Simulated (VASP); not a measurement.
VASP input:

### INCAR
```
SYSTEM = AlB2
PREC = Accurate
ENCUT = 520
EDIFF = 1E-6
NELM = 100
ALGO = Normal
LREAL = .FALSE.
LASPH = .TRUE.
ISMEAR = 1
SIGMA = 0.1
GGA = PE
LWAVE = .FALSE.
LCHARG = .FALSE.
ISIF = 2
IBRION = 2
NSW = 0
EDIFFG = -0.01
```

File KPOINTS:
```
Automatic mesh
0
Gamma
9 9 7
0 0 0
```

**POSCAR**
```
AlB2
1
    1.5050000000    -2.6067360000     0.0000000000
    1.5050000000     2.6067360000     0.0000000000
    0.0000000000     0.0000000000     3.2600000000
Al B
1 2
Direct
  0.0302765719   0.0494576474   0.0000000000
  0.3333330000   0.6666670000   0.5000000000
  0.6666670000   0.3333330000   0.5000000000
```

POTCAR, in this order: Al B (PBE.64 set). Program: vasp_std.

Output of the run:

**standard output**
```
 POSCAR found type information on POSCAR AlB
 POSCAR found :  2 types and       3 ions
 Reading from existing POTCAR
 Reading from existing POTCAR
 LDA part: xc-table for (Slater+PW92), standard interpolation
 POSCAR, INCAR and KPOINTS ok, starting setup
 WAVECAR not read
 entering main loop
       N       E                     dE             d eps       ncg     rms          rms(c)
DAV:   1     0.635948472271E+01    0.63595E+01   -0.38677E+03  2752   0.867E+02
DAV:   2    -0.185044388356E+02   -0.24864E+02   -0.23189E+02  3824   0.122E+02
DAV:   3    -0.188050129960E+02   -0.30057E+00   -0.27971E+00  3464   0.161E+01
DAV:   4    -0.188061213868E+02   -0.11084E-02   -0.11076E-02  4248   0.754E-01
DAV:   5    -0.188061220862E+02   -0.69942E-06   -0.70020E-06  3576   0.124E-02    0.552E+00
DAV:   6    -0.174393180207E+02    0.13668E+01   -0.29495E+00  2976   0.102E+01    0.261E+00
DAV:   7    -0.172354263786E+02    0.20389E+00   -0.10579E+00  3688   0.606E+00    0.897E-01
DAV:   8    -0.172343657965E+02    0.10606E-02   -0.51882E-02  2928   0.184E+00    0.354E-01
DAV:   9    -0.172313866520E+02    0.29791E-02   -0.14023E-02  3200   0.702E-01    0.656E-02
DAV:  10    -0.172313979270E+02   -0.11275E-04   -0.18599E-04  3888   0.142E-01    0.422E-02
DAV:  11    -0.172313911083E+02    0.68187E-05   -0.35696E-05  3224   0.392E-02    0.209E-03
DAV:  12    -0.172313909292E+02    0.17902E-06   -0.89631E-07  2656   0.852E-03
   1 F= -.17231391E+02 E0= -.17231087E+02  d E =-.912838E-03
```

File OUTCAR:
```
------------------------ aborting loop because EDIFF is reached ----------------------------------------
  FORCE on cell =-STRESS in cart. coord.  units (eV):
  Direction    XX          YY          ZZ          XY          YZ          ZX
  --------------------------------------------------------------------------------------
  Total        0.1966013      0.0818837      0.5004610      0.0588513      0.0000000      0.0000000
  in kB       12.3144744      5.1289290     31.3472687      3.6862562      0.0000000      0.0000000
  external PRESSURE =      16.2635574 kB  Pullay stress =       0.0000000 kB
  volume of cell :       25.58
      direct lattice vectors                 reciprocal lattice vectors
     1.505000000 -2.606736000  0.000000000     0.332225914 -0.191810755  0.000000000
     1.505000000  2.606736000  0.000000000     0.332225914  0.191810755  0.000000000
     0.000000000  0.000000000  3.260000000     0.000000000  0.000000000  0.306748466
 POSITION                                       TOTAL-FORCE (eV/Angst)
 -----------------------------------------------------------------------------------
      0.12000      0.05000      0.00000        -0.459828     -0.191612      0.000000
      1.50500      0.86891      1.63000         0.256263      0.121893      0.000000
      1.50500     -0.86891      1.63000         0.203566      0.069719      0.000000
 -----------------------------------------------------------------------------------
    total drift:                               -0.000052     -0.000023     -0.000000
  FREE ENERGIE OF THE ION-ELECTRON SYSTEM (eV)
  ---------------------------------------------------
  free  energy   TOTEN  =       -17.2313909292 eV

  energy  without entropy=      -17.2304780914  energy(sigma->0) =      -17.23108665
```
(Selected blocks of OUTCAR.)

Question: Read input and log: which fault does this run have?
(A) NSW = 0, so the ions never move
(B) NBANDS is too small to hold all electrons
(C) ENCUT is too low for a cell relaxation, so Pulay stress biases the volume
(D) IBRION is misspelt, so VASP ignores the line and takes its default

Answer: A, NSW = 0, so the ions never move. The run ends without an error. Against the sound run, the energy per atom (σ→0) goes up by 0.011 eV/atom; the pressure goes up by 0.90 GPa; the largest force rises by 0.488 eV/Å.

To mend it, set NSW = 40.

The mended run (PBE GGA, plane waves, VASP's PBE PAW potentials (set 64)) converges, and its OSZICAR ends with
```
   5 F= -.17263565E+02 E0= -.17263315E+02  d E =-.130166E-02
```

The compound is AlB2 in the AlB2 type structure. The cell was not relaxed at this level, atoms are displaced from their ideal sites. The electron count is odd and the run is not spin-polarised, which forces a metal.
